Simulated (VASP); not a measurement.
Computed with PBEsol GGA, VASP's PBE PAW potentials (set 64) (plane waves; VASP).

VASP input:

### POSCAR
```
WTe
1.0
  0.0000000000   3.2400000000   3.2400000000
  3.2400000000   0.0000000000   3.2400000000
  3.2400000000   3.2400000000   0.0000000000
W Te
1 1
Cart
  0.0000000000   0.0000000000   0.0000000000
  3.2400000000   3.2400000000   3.2400000000
```

### KPOINTS
```
Regular mesh
0
gamma
 9 9 9
0 0 0
```

**INCAR**
```
SYSTEM = WTe
PREC = Accurate
ENCUT = 400
EDIFF = 1E-6
NELM = 100
ALGO = Normal
LREAL = .FALSE.
LASPH = .TRUE.
ISMEAR = 1
SIGMA = 0.1
GGA = PS
LMAXMIX = 6
LWAVE = .FALSE.
LCHARG = .FALSE.
IBRION = 2
ISIF = 3
NSW = 60
EDIFFG = -0.01
```

POTCAR, in this order: W_sv Te (PBE.64 set). Program: vasp_std.

Output of the run:

**OSZICAR**
```
       N       E                     dE             d eps       ncg     rms          rms(c)
DAV:   1     0.918521716472E+02    0.91852E+02   -0.86412E+03  1076   0.110E+03
DAV:   2    -0.877059950318E+01   -0.10062E+03   -0.99237E+02  1190   0.269E+02
DAV:   3    -0.126240907412E+02   -0.38535E+01   -0.37242E+01  1226   0.475E+01
DAV:   4    -0.127121136939E+02   -0.88023E-01   -0.85411E-01  1202   0.723E+00
DAV:   5    -0.127132788317E+02   -0.11651E-02   -0.11651E-02  1166   0.750E-01    0.840E+00
DAV:   6    -0.118653062400E+02    0.84797E+00   -0.77672E+00  1074   0.157E+01    0.270E+00
DAV:   7    -0.117184536990E+02    0.14685E+00   -0.80049E-01  1048   0.536E+00    0.140E+00
DAV:   8    -0.117036352932E+02    0.14818E-01   -0.90490E-02  1172   0.168E+00    0.756E-01
DAV:   9    -0.117034616763E+02    0.17362E-03   -0.29402E-03  1154   0.339E-01    0.555E-01
DAV:  10    -0.117034072680E+02    0.54408E-04   -0.20669E-03  1016   0.427E-01    0.106E-01
DAV:  11    -0.117033688387E+02    0.38429E-04   -0.28797E-04  1004   0.135E-01    0.635E-02
DAV:  12    -0.117033654214E+02    0.34174E-05   -0.18218E-05  1070   0.284E-02    0.667E-03
DAV:  13    -0.117033651755E+02    0.24591E-06   -0.44177E-07   610   0.622E-03
   1 F= -.11703365E+02 E0= -.11703114E+02  d E =-.117034E+02
       N       E                     dE             d eps       ncg     rms          rms(c)
DAV:   1    -0.968608805279E+02   -0.85158E+02   -0.16823E+03   980   0.395E+02    0.124E+02
DAV:   2    -0.260613518280E+02    0.70800E+02   -0.17288E+02  1130   0.192E+02    0.243E+01
DAV:   3    -0.148736945440E+02    0.11188E+02   -0.30601E+01  1076   0.620E+01    0.273E+01
DAV:   4    -0.138486193755E+02    0.10251E+01   -0.61167E+00  1016   0.193E+01    0.998E+00
DAV:   5    -0.133489491629E+02    0.49967E+00   -0.14942E+00  1112   0.138E+01    0.605E+00
DAV:   6    -0.132996484351E+02    0.49301E-01   -0.23543E-01  1070   0.416E+00    0.152E+00
DAV:   7    -0.132996877040E+02   -0.39269E-04   -0.18792E-02  1136   0.118E+00    0.536E-01
DAV:   8    -0.132998035659E+02   -0.11586E-03   -0.43234E-04  1112   0.181E-01    0.348E-01
DAV:   9    -0.132995538565E+02    0.24971E-03   -0.11842E-03  1028   0.247E-01    0.400E-02
DAV:  10    -0.132995548220E+02   -0.96556E-06   -0.23975E-05  1022   0.426E-02    0.135E-02
DAV:  11    -0.132995547943E+02    0.27748E-07   -0.32749E-07   640   0.562E-03
   2 F= -.13299555E+02 E0= -.13299546E+02  d E =-.159619E+01
       N       E                     dE             d eps       ncg     rms          rms(c)
DAV:   1    -0.253942238103E+02   -0.12095E+02   -0.24745E+02  1016   0.214E+02    0.240E+01
DAV:   2    -0.158922228183E+02    0.95020E+01   -0.73655E+01  1070   0.661E+01    0.916E+00
DAV:   3    -0.146498231003E+02    0.12424E+01   -0.35252E+00  1016   0.132E+01    0.527E+00
DAV:   4    -0.143753057822E+02    0.27452E+00   -0.13136E+00  1028   0.745E+00    0.149E+00
DAV:   5    -0.143595788192E+02    0.15727E-01   -0.85133E-02  1142   0.251E+00    0.136E+00
DAV:   6    -0.143618711472E+02   -0.22923E-02   -0.38390E-03  1024   0.536E-01    0.650E-01
DAV:   7    -0.143629724271E+02   -0.11013E-02   -0.49124E-03  1124   0.524E-01    0.180E-01
DAV:   8    -0.143629299043E+02    0.42523E-04   -0.13192E-04  1004   0.107E-01    0.981E-02
DAV:   9    -0.143629124005E+02    0.17504E-04   -0.58243E-05  1088   0.444E-02    0.134E-02
DAV:  10    -0.143629116461E+02    0.75436E-06   -0.11563E-05  1124   0.224E-02    0.117E-02
DAV:  11    -0.143629119761E+02   -0.32997E-06   -0.28756E-07   502   0.477E-03
   3 F= -.14362912E+02 E0= -.14363357E+02  d E =-.265955E+01
       N       E                     dE             d eps       ncg     rms          rms(c)
DAV:   1    -0.143950272255E+02   -0.32116E-01   -0.60015E-01  1022   0.941E+00    0.160E+00
DAV:   2    -0.143703364205E+02    0.24691E-01   -0.10096E-01  1040   0.288E+00    0.289E-01
DAV:   3    -0.143680121998E+02    0.23242E-02   -0.38378E-03  1034   0.467E-01    0.164E-01
DAV:   4    -0.143674799327E+02    0.53227E-03   -0.18311E-03  1130   0.374E-01    0.125E-01
DAV:   5    -0.143675008620E+02   -0.20929E-04   -0.49671E-05  1016   0.717E-02    0.676E-02
DAV:   6    -0.143675108335E+02   -0.99716E-05   -0.17770E-05  1100   0.361E-02    0.923E-03
DAV:   7    -0.143675111113E+02   -0.27773E-06   -0.47757E-07   558   0.671E-03
   4 F= -.14367511E+02 E0= -.14368093E+02  d E =-.266415E+01
       N       E                     dE             d eps       ncg     rms          rms(c)
DAV:   1    -0.143875433575E+02   -0.20033E-01   -0.44109E-01  1022   0.810E+00    0.139E+00
DAV:   2    -0.143694778484E+02    0.18066E-01   -0.72878E-02  1034   0.246E+00    0.249E-01
DAV:   3    -0.143677718410E+02    0.17060E-02   -0.27478E-03  1040   0.403E-01    0.140E-01
DAV:   4    -0.143673826857E+02    0.38916E-03   -0.13124E-03  1130   0.318E-01    0.108E-01
DAV:   5    -0.143673982116E+02   -0.15526E-04   -0.36385E-05  1022   0.613E-02    0.566E-02
DAV:   6    -0.143674053168E+02   -0.71051E-05   -0.12609E-05  1100   0.304E-02    0.756E-03
DAV:   7    -0.143674055038E+02   -0.18699E-06   -0.33168E-07   544   0.561E-03
   5 F= -.14367406E+02 E0= -.14368072E+02  d E =-.266404E+01
       N       E                     dE             d eps       ncg     rms          rms(c)
DAV:   1    -0.144008478646E+02   -0.33443E-01   -0.73815E-01  1028   0.106E+01    0.175E+00
DAV:   2    -0.143705076073E+02    0.30340E-01   -0.13163E-01  1040   0.325E+00    0.319E-01
DAV:   3    -0.143675354496E+02    0.29722E-02   -0.51536E-03  1034   0.520E-01    0.183E-01
DAV:   4    -0.143668181562E+02    0.71729E-03   -0.24845E-03  1100   0.416E-01    0.127E-01
DAV:   5    -0.143668326560E+02   -0.14500E-04   -0.72746E-05  1058   0.825E-02    0.800E-02
DAV:   6    -0.143668410874E+02   -0.84314E-05   -0.26316E-05  1058   0.437E-02    0.130E-02
DAV:   7    -0.143668412160E+02   -0.12862E-06   -0.79623E-07   708   0.798E-03
   6 F= -.14366841E+02 E0= -.14367392E+02  d E =0.564288E-03
       N       E                     dE             d eps       ncg     rms          rms(c)
DAV:   1    -0.143796897889E+02   -0.12849E-01   -0.25717E-01  1022   0.618E+00    0.105E+00
DAV:   2    -0.143691441961E+02    0.10546E-01   -0.42900E-02  1040   0.188E+00    0.189E-01
DAV:   3    -0.143681491095E+02    0.99509E-03   -0.16203E-03  1040   0.307E-01    0.107E-01
DAV:   4    -0.143679217239E+02    0.22739E-03   -0.77692E-04  1130   0.243E-01    0.810E-02
DAV:   5    -0.143679310302E+02   -0.93063E-05   -0.21268E-05  1028   0.467E-02    0.439E-02
DAV:   6    -0.143679356428E+02   -0.46126E-05   -0.75943E-06  1094   0.236E-02    0.605E-03
DAV:   7    -0.143679357817E+02   -0.13895E-06   -0.20151E-07   502   0.435E-03
   7 F= -.14367936E+02 E0= -.14368563E+02  d E =-.530278E-03
```

### OUTCAR
```
------------------------ aborting loop because EDIFF is reached ----------------------------------------
  FORCE on cell =-STRESS in cart. coord.  units (eV):
  Direction    XX          YY          ZZ          XY          YZ          ZX
  --------------------------------------------------------------------------------------
  Total        0.0000371      0.0000371      0.0000371     -0.0000000      0.0000000      0.0000000
  in kB        0.0014127      0.0014127      0.0014127     -0.0000000      0.0000000      0.0000000
  external PRESSURE =       0.0014127 kB  Pullay stress =       0.0000000 kB
  volume of cell :       42.10
      direct lattice vectors                 reciprocal lattice vectors
    -0.000000000  2.761045267  2.761045267    -0.181090838  0.181090838  0.181090838
     2.761045267 -0.000000000  2.761045267     0.181090838 -0.181090838  0.181090838
     2.761045267  2.761045267 -0.000000000     0.181090838  0.181090838 -0.181090838
 POSITION                                       TOTAL-FORCE (eV/Angst)
 -----------------------------------------------------------------------------------
      0.00000      0.00000     -0.00000         0.000000      0.000000      0.000000
      2.76105      2.76105      2.76105         0.000000     -0.000000     -0.000000
 -----------------------------------------------------------------------------------
    total drift:                               -0.000000      0.000000      0.000000
  FREE ENERGIE OF THE ION-ELECTRON SYSTEM (eV)
  ---------------------------------------------------
  free  energy   TOTEN  =       -14.3679357817 eV

  energy  without entropy=      -14.3698161871  energy(sigma->0) =      -14.36856258

 reached required accuracy - stopping structural energy minimisation
```
(Selected blocks of OUTCAR.)

**CONTCAR**
```
WTe
   1.00000000000000
    -0.0000000000000000    2.7610452674743975    2.7610452674743975
     2.7610452674743979   -0.0000000000000000    2.7610452674743975
     2.7610452674743979    2.7610452674743975   -0.0000000000000000
  W               Te
     1     1
Direct
     0.0000000000000000    0.0000000000000000    0.0000000000000000
     0.5000000000000000    0.5000000000000000    0.5000000000000000
```

File OUTCAR:
```
 val. band max:       10.2810186031   @ k =  -0.3333   0.3333   0.0000

 cond. band min:      10.3115527230   @ k =  -0.4444   0.3333   0.1111


 Fermi energy:        10.2848594400

 k-point     1 :       0.0000    0.0000    0.0000
  band No.  band energies     occupation
      1     -63.8811      2.00000
      2     -28.1312      2.00000
      3     -28.1312      2.00000
      4     -28.1312      2.00000
      5      -4.2440      2.00000
      6       8.5046      2.00000
      7       8.5046      2.00000
      8       8.5046      2.00000
      9       8.9281      2.00000
     10       8.9281      2.00000
     11       9.0072      2.00000
     12       9.0072      2.00000
     13       9.0072      2.00000
     14      13.2998      0.00000

 k-point     2 :       0.1111    0.0000    0.0000
  band No.  band energies     occupation
      1     -63.8810      2.00000
      2     -28.1370      2.00000
      3     -28.1313      2.00000
      4     -28.1313      2.00000
      5      -4.0708      2.00000
      6       7.2193      2.00000
      7       7.5564      2.00000
      8       7.5564      2.00000
      9       8.7184      2.00000
     10       8.7184      2.00000
     11       9.3517      2.00000
     12      10.5462     -0.00137
     13      10.5462     -0.00137
     14      14.3108      0.00000

 k-point     3 :       0.2222    0.0000    0.0000
  band No.  band energies     occupation
      1     -63.8806      2.00000
      2     -28.1519      2.00000
      3     -28.1318      2.00000
      4     -28.1318      2.00000
      5      -3.5773      2.00000
      6       5.3291      2.00000
      7       6.4932      2.00000
      8       6.4932      2.00000
      9       9.1272      2.00000
     10       9.1272      2.00000
     11       9.5627      2.00000
     12      12.2732     -0.00000
     13      12.2732     -0.00000
     14      15.4919      0.00000

 k-point     4 :       0.3333    0.0000    0.0000
  band No.  band energies     occupation
...
```

Energy and stress use the plane-wave basis of the starting cell. Unless said otherwise, spin-orbit coupling is left out, though it shifts the bands of the heavy elements here.

The structure was generated: WTe was put into the rock salt type (Fm-3m), which need not be its known phase. This run relaxes it. Symmetry was kept, so distortions that lower it aren't found. VASP warned during the run that the highest band was occupied at some k-points; at the k-points listed for the relaxed cell it is empty. The relaxed cell is a metal, so the valence and conduction band edges that VASP prints don't bound a gap.
